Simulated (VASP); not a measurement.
## A VASP 6.6.1 single-point calculation on LaP

INCAR

```
LWAVE = .FALSE.
LASPH = .TRUE.
LREAL = .FALSE.
PREC = Low
ISMEAR = -1
SIGMA = 0.02
ENCUT = 520
ISIF = 2
NSW = 0
NBANDS = 10
IBRION = -1
NELM = 120
LCHARG = .FALSE.
EDIFF = 1E-7
GGA = PE
```

KPOINTS

```
KPOINTS created by Atomic Simulation Environment
0
Gamma
6 6 6
0 0 0
```

POSCAR

```
La P
 1.0000000000000000
     0.0000000000000000    3.3164089844000002    3.3164089844000002
     3.3495730741999998    0.0000000000000000    3.3164089844000002
     3.3495730741999998    3.3164089844000002    0.0000000000000000
 La  P
   1   1
Cartesian
  0.0000000000000000  0.0000000000000000  0.0000000000000000
  1.6747865371000004  1.6582044922000005  1.6582044922000005
```

The recommended PBE PAW datasets give the neutral cell 16 valence electrons.

Command

```
mpirun -np 1 vasp_std
```

OSZICAR

```
N       E                     dE             d eps       ncg     rms          rms(c)
DAV:   1     0.152968986130E+03    0.15297E+03   -0.57245E+03   600   0.181E+03
DAV:   2     0.368399458893E+01   -0.14928E+03   -0.14777E+03  1016   0.270E+02
DAV:   3    -0.123381271162E+02   -0.16022E+02   -0.15972E+02   768   0.127E+02
DAV:   4    -0.133759839395E+02   -0.10379E+01   -0.10356E+01  1088   0.377E+01
DAV:   5    -0.134373658752E+02   -0.61382E-01   -0.61299E-01   856   0.782E+00    0.467E+00
DAV:   6    -0.125565181624E+02    0.88085E+00   -0.33574E+00   960   0.114E+01    0.320E+00
DAV:   7    -0.125114143377E+02    0.45104E-01   -0.34898E-01  1136   0.463E+00    0.159E+00
DAV:   8    -0.125226038616E+02   -0.11190E-01   -0.94113E-02  1078   0.413E+00    0.391E-01
DAV:   9    -0.125246895859E+02   -0.20857E-02   -0.16715E-02  1198   0.148E+00    0.240E-01
DAV:  10    -0.125257522729E+02   -0.10627E-02   -0.23363E-03   956   0.705E-01    0.984E-02
DAV:  11    -0.125258774218E+02   -0.12515E-03   -0.88494E-04  1080   0.382E-01    0.346E-02
DAV:  12    -0.125259218852E+02   -0.44463E-04   -0.15412E-04  1020   0.144E-01    0.808E-03
DAV:  13    -0.125259279134E+02   -0.60282E-05   -0.10846E-05   744   0.331E-02    0.597E-03
DAV:  14    -0.125259281578E+02   -0.24438E-06   -0.25940E-06  1064   0.148E-02    0.155E-03
DAV:  15    -0.125259281080E+02    0.49843E-07   -0.30149E-07   752   0.807E-03
   1 F= -.12525928E+02 E0= -.12525928E+02  d E =-.136273E-11
```

From OUTCAR

```
k-points           NKPTS =     30   k-points in BZ     NKDIM =     30   number of bands    NBANDS=     10

   NELECT =      16.0000    total number of electrons

   dimension x,y,z NGX =    28 NGY =   28 NGZ =   28
   dimension x,y,z NGXF=    28 NGYF=   28 NGZF=   28

  energy-cutoff  :      520.00
  volume of cell :       73.68
      direct lattice vectors                 reciprocal lattice vectors
     0.000000000  3.316408984  3.316408984    -0.149272755  0.150765482  0.150765482
     3.349573074  0.000000000  3.316408984     0.149272755 -0.150765482  0.150765482
     3.349573074  3.316408984  0.000000000     0.149272755  0.150765482 -0.150765482

 k-points in reciprocal lattice and weights: KPOINTS created by Atomic Simulation Env
   0.00000000  0.00000000  0.00000000       0.005
   0.16666667  0.00000000  0.00000000       0.037
   0.33333333 -0.00000000 -0.00000000       0.037
   0.50000000  0.00000000  0.00000000       0.019
   0.16666667  0.16666667  0.00000000       0.019
   0.33333333  0.16666667 -0.00000000       0.074
   0.50000000  0.16666667 -0.00000000       0.074
  -0.33333333  0.16666667  0.00000000       0.074
   ...

 E-fermi :   4.1523

 k-point     1 :       0.0000    0.0000    0.0000
  band No.  band energies     occupation
      1     -28.2309      2.00000
      2     -11.8978      2.00000
      3     -11.8978      2.00000
      4     -11.8970      2.00000
      5      -4.6925      2.00000
      6       2.4568      2.00000
      7       2.4696      2.00000
      8       2.4696      2.00000
      9       5.4228      0.00000
     10       6.4859      0.00000

 k-point     2 :       0.1667    0.0000    0.0000
  band No.  band energies     occupation
      1     -28.2275      2.00000
      2     -11.9732      2.00000
      3     -11.9064      2.00000
      4     -11.9062      2.00000
      5      -4.5454      2.00000
      6       2.3184      2.00000
      7       2.5691      2.00000
      8       2.5805      2.00000
      9       5.8235      0.00000
     10       6.3407      0.00000

 k-point     3 :       0.3333   -0.0000   -0.0000
  band No.  band energies     occupation
      1     -28.2206      2.00000
      2     -12.1170      2.00000
      3     -11.9244      2.00000
      4     -11.9229      2.00000
      5      -4.2767      2.00000
      6       2.3681      2.00000
      7       2.7583      2.00000
      8       2.7792      2.00000
      9       6.1137      0.00000
     10       6.2901      0.00000

 k-point     4 :       0.5000    0.0000    0.0000
  band No.  band energies     occupation
      1     -28.2172      2.00000
      2     -12.1856      2.00000
      3     -11.9334      2.00000
      4     -11.9312      2.00000
      5      -4.1569      2.00000
      6       2.5768      2.00000
      7       2.8338      2.00000
      8       2.8611      2.00000
      9       6.1189      0.00000
     10       6.3160      0.00000

 k-point     5 :       0.1667    0.1667    0.0000
  band No.  band energies     occupation
      1     -28.2263      2.00000
      2     -11.9780      2.00000
      3     -11.9206      2.00000
      4     -11.9183      2.00000
      5      -4.4961      2.00000
      6       2.1488      2.00000
      7       2.6769      2.00000
      8       2.7017      2.00000
      9       5.8578      0.00000
     10       6.0469      0.00000

 ...

  Total       -0.3317301     -0.3030855     -0.3030855      0.0000000      0.0000000      0.0000000
  in kB       -7.2133979     -6.5905267     -6.5905267      0.0000000      0.0000000      0.0000000
  external PRESSURE =      -6.7981504 kB  Pullay stress =       0.0000000 kB

 POSITION                                       TOTAL-FORCE (eV/Angst)
 -----------------------------------------------------------------------------------
      0.00000      0.00000      0.00000         0.000000      0.000000      0.000000
      1.67479      1.65820      1.65820         0.000000     -0.000000     -0.000000
 -----------------------------------------------------------------------------------
    total drift:                                0.000025      0.000022      0.000021

  FREE ENERGIE OF THE ION-ELECTRON SYSTEM (eV)
  ---------------------------------------------------
  free  energy   TOTEN  =       -12.5259281080 eV

  energy  without entropy=      -12.5259281080  energy(sigma->0) =      -12.52592811
```

It converged. Results: gap between bands v and c on the k mesh 1.53 eV; least direct gap on the k mesh 1.53 eV; pressure -0.7 GPa. Band v is the last that the valence electrons fill when counted band by band, and c is the next.

On sound settings PBE gives a gap of 1.53 eV on its mesh and a pressure of -0.7 GPa for the intended cell.

The run took about 16 s on one core of a shared host (Intel Xeon Platinum 8488C) and held 0.15 GiB at most.
